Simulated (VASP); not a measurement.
Calculation: PBE GGA, VASP's PBE PAW potentials (set 64) (plane waves; VASP 6.6.1).

The input files of a VASP run:

### INCAR
```
SYSTEM=As
PREC=Accurate; ENCUT=400; LREAL=F
LASPH=T
EDIFF=1E-6; NELM=100; ALGO=Normal
LMAXMIX=4
ISMEAR=1; SIGMA=0.1
GGA=PE
ISIF=2
LWAVE=F; LCHARG=F
```

KPOINTS:
```
kpoints
0
G
  11 11 10
```

POSCAR:
```
As
1
    3.7241950000    -1.8363760000     0.0000000000
    3.7241950000     1.8363760000     0.0000000000
    2.7524180000     0.0000000000     3.1656810000
As
2
Direct
  0.2270000000   0.2270000000   0.2270000000
  0.7764260000   0.7764260000   0.7730000000
```

POTCAR, in this order: As (PBE.64 set). Program: vasp_std.

The run wrote:

OUTCAR:
```
 ion  position               nearest neighbor table
   1  0.227  0.227  0.227-   2 2.49   2 2.49   2 2.53
   2  0.776  0.776  0.773-   1 2.49   1 2.49   1 2.53
  LATTYP: Found a base centered monoclinic cell.
 ALAT       =     6.6229560565
 B/A-ratio  =     0.5545487496
 C/A-ratio  =     0.6333906556
 COS(beta)  =    -0.5288747043
 Subroutine PRICEL returns:
 Original cell was already a primitive cell.
 Subroutine GETGRP returns: Found  4 space group operations
The static configuration has the point symmetry C_1h.
 The point group associated with its full space group is C_2h.
The dynamic configuration has the point symmetry C_1h.
 Subroutine INISYM returns: Found  4 space group operations
 Subroutine IBZKPT returns following result:
 Found    336 irreducible k-points:

 Following reciprocal coordinates:
            Coordinates               Weight
  0.000000  0.000000  0.000000      1.000000
  0.090909 -0.000000  0.000000      4.000000
  0.181818 -0.000000  0.000000      4.000000
  0.272727 -0.000000  0.000000      4.000000
  0.363636 -0.000000  0.000000      4.000000
  0.454545  0.000000 -0.000000      4.000000
  0.090909  0.090909  0.000000      2.000000
  0.181818  0.090909 -0.000000      4.000000
  0.272727  0.090909  0.000000      4.000000
  0.363636  0.090909  0.000000      4.000000
  0.454545  0.090909 -0.000000      4.000000
 -0.454545  0.090909  0.000000      4.000000
 -0.363636  0.090909 -0.000000      4.000000
 -0.272727  0.090909 -0.000000      4.000000
 -0.181818  0.090909  0.000000      4.000000
 -0.090909  0.090909  0.000000      2.000000
  0.181818  0.181818  0.000000      2.000000
  0.272727  0.181818 -0.000000      4.000000
  0.363636  0.181818  0.000000      4.000000
  0.454545  0.181818  0.000000      4.000000
 -0.454545  0.181818  0.000000      4.000000
 -0.363636  0.181818 -0.000000      4.000000
 -0.272727  0.181818 -0.000000      4.000000
 -0.181818  0.181818  0.000000      2.000000
  0.272727  0.272727  0.000000      2.000000
  0.363636  0.272727  0.000000      4.000000
  0.454545  0.272727  0.000000      4.000000
 -0.454545  0.272727  0.000000      4.000000
 -0.363636  0.272727 -0.000000      4.000000
 -0.272727  0.272727  0.000000      2.000000
  0.363636  0.363636  0.000000      2.000000
  0.454545  0.363636 -0.000000      4.000000
 -0.454545  0.363636  0.000000      4.000000
 -0.363636  0.363636  0.000000      2.000000
  0.454545  0.454545 -0.000000      2.000000
 -0.454545  0.454545  0.000000      2.000000
  0.000000  0.000000  0.100000      2.000000
  0.090909 -0.000000  0.100000      4.000000
  0.181818 -0.000000  0.100000      4.000000
  0.272727 -0.000000  0.100000      4.000000
   k-points           NKPTS =    336   k-points in BZ     NKDIM =    336   number of bands    NBANDS=      9
   number of dos      NEDOS =    301   number of ions     NIONS =      2
   total plane-waves  NPLWV =  21952
   dimension x,y,z NGX =    28 NGY =   28 NGZ =   28
   dimension x,y,z NGXF=    56 NGYF=   56 NGZF=   56
   ions per type =               2
   PREC   = accura    normal or accurate (medium, high low for compatibility)
   ISTART =      0    job   : 0-new  1-cont  2-samecut
   ICHARG =      2    charge: 1-file 2-atom 10-const
   ISPIN  =      1    spin polarized calculation?
   LNONCOLLINEAR =      F non collinear calculations
   LSORBIT =      F    spin-orbit coupling
   INIWAV =      1    electr: 0-lowe 1-rand  2-diag
   ENCUT  =  400.0 eV  29.40 Ry    5.42 a.u.   6.77  6.77  6.84*2*pi/ulx,y,z
   NELM   =    100;   NELMIN=  2; NELMDL= -5     # of ELM steps
...
```

File OSZICAR:
```
       N       E                     dE             d eps       ncg     rms          rms(c)
DAV:   1     0.253104562118E+02    0.25310E+02   -0.37781E+03  6064   0.751E+02
DAV:   2    -0.832654991775E+01   -0.33637E+02   -0.32714E+02  9336   0.112E+02
DAV:   3    -0.932144232211E+01   -0.99489E+00   -0.99277E+00  7017   0.233E+01
DAV:   4    -0.932607866486E+01   -0.46363E-02   -0.46356E-02  7534   0.173E+00
DAV:   5    -0.932608959133E+01   -0.10926E-04   -0.10926E-04  6882   0.763E-02    0.342E+00
DAV:   6    -0.931297597833E+01    0.13114E-01   -0.73082E-03  6661   0.641E-01    0.206E+00
DAV:   7    -0.930684402703E+01    0.61320E-02   -0.15262E-02  6466   0.961E-01    0.845E-02
DAV:   8    -0.930697498100E+01   -0.13095E-03   -0.51719E-04  6247   0.173E-01    0.344E-02
DAV:   9    -0.930702392076E+01   -0.48940E-04   -0.74342E-05  7084   0.677E-02    0.128E-02
DAV:  10    -0.930702442613E+01   -0.50537E-06   -0.55335E-06  6858   0.162E-02
   1 F= -.93070244E+01 E0= -.93071121E+01  d E =0.262955E-03
```

File OUTCAR:
```
------------------------ aborting loop because EDIFF is reached ----------------------------------------
  FORCE on cell =-STRESS in cart. coord.  units (eV):
  Direction    XX          YY          ZZ          XY          YZ          ZX
  --------------------------------------------------------------------------------------
  Total        0.6762796      1.7184864      0.9062426      0.0000000      0.0000000      0.2195819
  in kB       25.0233628     63.5865874     33.5323418      0.0000000      0.0000000      8.1248602
  external PRESSURE =      40.7140973 kB  Pullay stress =       0.0000000 kB
  volume of cell :       43.30
      direct lattice vectors                 reciprocal lattice vectors
     3.724195000 -1.836376000  0.000000000     0.134257202 -0.272275395 -0.116730631
     3.724195000  1.836376000  0.000000000     0.134257202  0.272275395 -0.116730631
     2.752418000  0.000000000  3.165681000     0.000000000  0.000000000  0.315887798
 POSITION                                       TOTAL-FORCE (eV/Angst)
 -----------------------------------------------------------------------------------
      2.31558      0.00000      0.71861         0.373269      0.000000      0.134487
      7.91074      0.00000      2.44707        -0.373269      0.000000     -0.134487
 -----------------------------------------------------------------------------------
    total drift:                                0.000003     -0.000000     -0.000000
  FREE ENERGIE OF THE ION-ELECTRON SYSTEM (eV)
  ---------------------------------------------------
  free  energy   TOTEN  =        -9.3070244261 eV

  energy  without entropy=       -9.3072873808  energy(sigma->0) =       -9.30711208
```
(Selected blocks of OUTCAR.)

The compound is As in the a7 structure. The cell was not relaxed at this level.
